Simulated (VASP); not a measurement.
These are PBEsol GGA, VASP's PBE PAW potentials (set 64) (plane waves; VASP) values and carry that method's errors.

Input for VASP

### KPOINTS
```
Automatic mesh
0
Gamma
5 5 5
0 0 0
```

**POSCAR**
```
KNbO3
1.0
  2.8306728739   1.6342900423   2.3189519708
 -2.8306728739   1.6342900423   2.3189519708
  0.0000000000  -3.2685791059   2.3189519786
K Nb O
1 1 3
direct
  0.9866302786   0.9866302786   0.9866302786
  0.4977483201   0.4977483201   0.4977483201
  0.9687053419   0.4701930297   0.4701930297
  0.4701930297   0.9687053419   0.4701930297
  0.4701930297   0.4701930297   0.9687053419
```

### INCAR
```
PREC = Accurate
LWAVE = .FALSE.
NELM = 100
LMAXMIX = 4   # l cut-off of mixed one-centre charges
IBRION = 2   # conjugate gradients
GGA = PS   # PBEsol
LASPH = .TRUE.   # aspherical one-centre terms
ALGO = Normal   # blocked Davidson
ISIF = 3
EDIFFG = -0.02
EDIFF = 1E-6   # SCF stop (eV)
NSW = 60
ENCUT = 520   # plane-wave cut-off (eV)
SYSTEM = KNbO3
LCHARG = .FALSE.
LREAL = .FALSE.   # projection in real space or not
SIGMA = 0.05   # width (eV)
ISMEAR = 0
```

POTCAR, in this order: K_sv Nb_sv O (PBE.64 set). Program: vasp_std.

The run wrote:

**OUTCAR**
```
 ion  position               nearest neighbor table
   1  0.987  0.987  0.987-   3 2.74   4 2.74   5 2.74   3 2.83   4 2.83   3 2.83   4 2.83   5 2.83
                             5 2.83   2 3.40
   2  0.498  0.498  0.498-   5 1.89   4 1.89   3 1.89   5 2.13   4 2.13   3 2.13   1 3.40
   3  0.969  0.470  0.470-   2 1.89   2 2.13   1 2.74   1 2.83   1 2.83
   4  0.470  0.969  0.470-   2 1.89   2 2.13   1 2.74   1 2.83   1 2.83
   5  0.470  0.470  0.969-   2 1.89   2 2.13   1 2.74   1 2.83   1 2.83
  LATTYP: Found a trigonal (rhomboedric) cell.
 ALAT       =     4.0076361674
 COS(alpha) =     0.0022247459
 Subroutine PRICEL returns:
 Original cell was already a primitive cell.
 Subroutine GETGRP returns: Found  6 space group operations
The static configuration has the point symmetry C_3v.
The dynamic configuration has the point symmetry C_3v.
 Subroutine INISYM returns: Found  6 space group operations
 Subroutine IBZKPT returns following result:
 Found     19 irreducible k-points:

 Following reciprocal coordinates:
            Coordinates               Weight
  0.000000  0.000000  0.000000      1.000000
  0.200000  0.000000  0.000000      6.000000
  0.400000  0.000000  0.000000      6.000000
  0.200000  0.200000  0.000000      6.000000
  0.400000  0.200000  0.000000     12.000000
 -0.400000  0.200000 -0.000000     12.000000
 -0.200000  0.200000  0.000000      6.000000
  0.400000  0.400000  0.000000      6.000000
 -0.400000  0.400000  0.000000      6.000000
  0.200000  0.200000  0.200000      2.000000
  0.400000  0.200000  0.200000      6.000000
 -0.400000  0.200000  0.200000      6.000000
 -0.200000  0.200000  0.200000      6.000000
  0.400000  0.400000  0.200000      6.000000
 -0.400000  0.400000  0.200000     12.000000
 -0.200000  0.400000  0.200000     12.000000
 -0.400000 -0.400000  0.200000      6.000000
  0.400000  0.400000  0.400000      2.000000
 -0.400000  0.400000  0.400000      6.000000
   k-points           NKPTS =     19   k-points in BZ     NKDIM =     19   number of bands    NBANDS=     24
   number of dos      NEDOS =    301   number of ions     NIONS =      5
   total plane-waves  NPLWV =  27000
   dimension x,y,z NGX =    30 NGY =   30 NGZ =   30
   dimension x,y,z NGXF=    60 NGYF=   60 NGZF=   60
   ions per type =               1   1   3
   PREC   = accura    normal or accurate (medium, high low for compatibility)
   ISTART =      0    job   : 0-new  1-cont  2-samecut
   ICHARG =      2    charge: 1-file 2-atom 10-const
   ISPIN  =      1    spin polarized calculation?
   LNONCOLLINEAR =      F non collinear calculations
   LSORBIT =      F    spin-orbit coupling
   INIWAV =      1    electr: 0-lowe 1-rand  2-diag
   ENCUT  =  520.0 eV  38.22 Ry    6.18 a.u.   7.45  7.45  7.45*2*pi/ulx,y,z
   NELM   =    100;   NELMIN=  2; NELMDL= -5     # of ELM steps
   EDIFF  = 0.1E-05   stopping-criterion for ELM
   LREAL  =      F    real-space projection
   NLSPLINE    = F    spline interpolate recip. space projectors
   LMAXMIX     =    4 max onsite mixed and CHGCAR
   VOSKOWN=      0    Vosko Wilk Nusair interpolation
   EDIFFG = -.2E-01   stopping-criterion for IOM
   NSW    =     60    number of steps for IOM
   NBLOCK =      1;   KBLOCK =     60    inner block; outer block
   IBRION =      2    ionic relax: 0-MD 1-quasi-New 2-CG
   NFREE  =      1    steps in history (QN), initial steepest desc. (CG)
   ISIF   =      3    stress and relaxation
   ISYM   =      2    0-nonsym 1-usesym 2-fastsym
   TEIN   =    0.0    initial temperature
   TEBEG  =    0.0;   TEEND  =   0.0 temperature during run
   SMASS  =  -3.00    Nose mass-parameter (am)
   PSTRESS=    0.0 pullay stress
   NELECT =      40.0000    total number of electrons
   EFERMI =   0.00;   METHOD = LEGACY
   ISMEAR =     0;   SIGMA  =   0.05  broadening in eV -4-tet -1-fermi 0-gaus
   IALGO  =     38    algorithm
...
```

**OSZICAR**
```
       N       E                     dE             d eps       ncg     rms          rms(c)
DAV:   1     0.408235752241E+03    0.40824E+03   -0.22973E+04   912   0.171E+03
DAV:   2    -0.190816041750E+02   -0.42732E+03   -0.42132E+03  1192   0.553E+02
DAV:   3    -0.480431494051E+02   -0.28962E+02   -0.28890E+02  1496   0.126E+02
DAV:   4    -0.490950557239E+02   -0.10519E+01   -0.10511E+01  1488   0.217E+01
DAV:   5    -0.491130119293E+02   -0.17956E-01   -0.17955E-01  1344   0.232E+00    0.193E+01
DAV:   6    -0.410005310925E+02    0.81125E+01   -0.49910E+01  1368   0.507E+01    0.865E+00
DAV:   7    -0.407611427418E+02    0.23939E+00   -0.42226E+00  1360   0.147E+01    0.459E+00
DAV:   8    -0.407371246126E+02    0.24018E-01   -0.48958E-01  1608   0.623E+00    0.111E+00
DAV:   9    -0.407289313576E+02    0.81933E-02   -0.67500E-02  1416   0.234E+00    0.576E-01
DAV:  10    -0.407296203487E+02   -0.68899E-03   -0.13245E-02  1248   0.940E-01    0.783E-02
DAV:  11    -0.407295884749E+02    0.31874E-04   -0.10485E-03  1456   0.236E-01    0.497E-02
DAV:  12    -0.407296021644E+02   -0.13690E-04   -0.52490E-05  1432   0.573E-02    0.264E-02
DAV:  13    -0.407296145112E+02   -0.12347E-04   -0.16966E-05  1408   0.393E-02    0.838E-03
DAV:  14    -0.407296143236E+02    0.18767E-06   -0.12994E-06  1008   0.960E-03
   1 F= -.40729614E+02 E0= -.40729614E+02  d E =-.407296E+02
       N       E                     dE             d eps       ncg     rms          rms(c)
DAV:   1    -0.407292885070E+02    0.32600E-03   -0.20869E-01  1024   0.401E+00    0.109E-01
DAV:   2    -0.407302467797E+02   -0.95827E-03   -0.11265E-02  1160   0.906E-01    0.739E-02
DAV:   3    -0.407302306477E+02    0.16132E-04   -0.34776E-04  1640   0.137E-01    0.436E-02
DAV:   4    -0.407302221572E+02    0.84905E-05   -0.45474E-05  1520   0.692E-02    0.153E-02
DAV:   5    -0.407302230328E+02   -0.87553E-06   -0.72906E-06  1296   0.216E-02
   2 F= -.40730223E+02 E0= -.40730223E+02  d E =-.608709E-03
       N       E                     dE             d eps       ncg     rms          rms(c)
DAV:   1    -0.407301043626E+02    0.11779E-03   -0.40313E-02  1024   0.177E+00    0.482E-02
DAV:   2    -0.407302897366E+02   -0.18537E-03   -0.21698E-03  1136   0.397E-01    0.318E-02
DAV:   3    -0.407302872184E+02    0.25182E-05   -0.71622E-05  1656   0.608E-02    0.187E-02
DAV:   4    -0.407302856092E+02    0.16092E-05   -0.82829E-06  1272   0.305E-02    0.636E-03
DAV:   5    -0.407302859014E+02   -0.29216E-06   -0.16000E-06   928   0.106E-02
   3 F= -.40730286E+02 E0= -.40730286E+02  d E =-.671578E-03
       N       E                     dE             d eps       ncg     rms          rms(c)
DAV:   1    -0.407328017191E+02   -0.25161E-02   -0.15857E-01  1168   0.395E+00    0.376E-01
DAV:   2    -0.407310014755E+02    0.18002E-02   -0.10867E-02  1176   0.908E-01    0.151E-01
DAV:   3    -0.407304864114E+02    0.51506E-03   -0.18147E-03  1704   0.395E-01    0.736E-02
DAV:   4    -0.407305031720E+02   -0.16761E-04   -0.20119E-04  1416   0.792E-02    0.474E-02
DAV:   5    -0.407305252043E+02   -0.22032E-04   -0.33711E-05  1696   0.317E-02    0.284E-02
DAV:   6    -0.407305407418E+02   -0.15538E-04   -0.28406E-05  1632   0.285E-02    0.450E-03
DAV:   7    -0.407305410395E+02   -0.29765E-06   -0.17204E-06   888   0.966E-03
   4 F= -.40730541E+02 E0= -.40730541E+02  d E =-.255138E-03
       N       E                     dE             d eps       ncg     rms          rms(c)
DAV:   1    -0.407305559346E+02   -0.15193E-04   -0.83731E-04  1184   0.287E-01    0.276E-02
DAV:   2    -0.407305472104E+02    0.87242E-05   -0.57413E-05  1184   0.657E-02    0.111E-02
DAV:   3    -0.407305446832E+02    0.25272E-05   -0.92175E-06  1608   0.286E-02    0.516E-03
DAV:   4    -0.407305444832E+02    0.20000E-06   -0.88344E-07   624   0.623E-03
   5 F= -.40730544E+02 E0= -.40730544E+02  d E =-.258582E-03
       N       E                     dE             d eps       ncg     rms          rms(c)
DAV:   1    -0.407305478927E+02   -0.32094E-05   -0.24418E-04  1184   0.155E-01    0.141E-02
DAV:   2    -0.407305451823E+02    0.27104E-05   -0.15309E-05  1096   0.349E-02    0.548E-03
DAV:   3    -0.407305444375E+02    0.74476E-06   -0.26684E-06   928   0.164E-02
   6 F= -.40730544E+02 E0= -.40730544E+02  d E =-.258536E-03
       N       E                     dE             d eps       ncg     rms          rms(c)
DAV:   1    -0.407305768711E+02   -0.31689E-04   -0.91048E-03  1080   0.725E-01    0.183E-02
DAV:   2    -0.407305906386E+02   -0.13768E-04   -0.20459E-04  1168   0.132E-01    0.105E-02
DAV:   3    -0.407305894639E+02    0.11747E-05   -0.95877E-06  1512   0.217E-02    0.520E-03
DAV:   4    -0.407305889320E+02    0.53192E-06   -0.11703E-06   664   0.984E-03
   7 F= -.40730589E+02 E0= -.40730589E+02  d E =-.444945E-04
       N       E                     dE             d eps       ncg     rms          rms(c)
DAV:   1    -0.407305372136E+02    0.52250E-04   -0.77031E-02  1064   0.211E+00    0.529E-02
DAV:   2    -0.407306532958E+02   -0.11608E-03   -0.17380E-03  1168   0.385E-01    0.321E-02
DAV:   3    -0.407306432644E+02    0.10031E-04   -0.82177E-05  1520   0.637E-02    0.156E-02
DAV:   4    -0.407306400003E+02    0.32641E-05   -0.12897E-05  1416   0.300E-02    0.604E-03
DAV:   5    -0.407306397159E+02    0.28431E-06   -0.13823E-06   672   0.973E-03
   8 F= -.40730640E+02 E0= -.40730640E+02  d E =-.952785E-04
```

**OUTCAR**
```
------------------------ aborting loop because EDIFF is reached ----------------------------------------
  FORCE on cell =-STRESS in cart. coord.  units (eV):
  Direction    XX          YY          ZZ          XY          YZ          ZX
  --------------------------------------------------------------------------------------
  Total       -0.0102921     -0.0102921     -0.0207353      0.0000000     -0.0000000      0.0000000
  in kB       -0.2568799     -0.2568799     -0.5175299      0.0000000     -0.0000001      0.0000000
  external PRESSURE =      -0.3437632 kB  Pullay stress =       0.0000000 kB
  volume of cell :       64.19
      direct lattice vectors                 reciprocal lattice vectors
     2.828694553  1.633147858  2.315912326     0.176759983  0.102052426  0.143931744
    -2.828694553  1.633147858  2.315912326    -0.176759983  0.102052426  0.143931744
    -0.000000000 -3.266294739  2.315912335     0.000000000 -0.204104850  0.143931787
 POSITION                                       TOTAL-FORCE (eV/Angst)
 -----------------------------------------------------------------------------------
     -0.00000      0.00000      6.84871         0.000000     -0.000000     -0.011375
     -0.00000      0.00000      3.44642         0.000000      0.000000      0.014259
      1.41024      0.81420      4.42727         0.004661      0.002691     -0.000961
     -1.41024      0.81420      4.42727        -0.004661      0.002691     -0.000961
     -0.00000     -1.62841      4.42727         0.000000     -0.005382     -0.000961
 -----------------------------------------------------------------------------------
    total drift:                                0.000000     -0.000012      0.001565
  FREE ENERGIE OF THE ION-ELECTRON SYSTEM (eV)
  ---------------------------------------------------
  free  energy   TOTEN  =       -40.7306397159 eV

  energy  without entropy=      -40.7306397159  energy(sigma->0) =      -40.73063972

 reached required accuracy - stopping structural energy minimisation
```
(Selected blocks of OUTCAR.)

**CONTCAR**
```
KNbO3
   1.00000000000000
     2.8286945534923111    1.6331478578889969    2.3159123264582679
    -2.8286945534923111    1.6331478578889969    2.3159123264582679
    -0.0000000000000000   -3.2662947390381238    2.3159123351472428
  K               Nb              O
     1     1     3
Direct
     0.9857468374232824    0.9857468374232824    0.9857468374232942
     0.4960493659737356    0.4960493659737356    0.4960493659737930
     0.9695903309210373    0.4710417328409766    0.4710417328409540
     0.4710417328409766    0.9695903309210373    0.4710417328409540
     0.4710417328409687    0.4710417328409687    0.9695903309210057
```

The structure comes from a computed database's KNbO3 entry (R3m); how it stands against other phases isn't given here. This run relaxes it. Symmetry was kept, so distortions that lower it aren't found. The start is the result of an earlier pass.
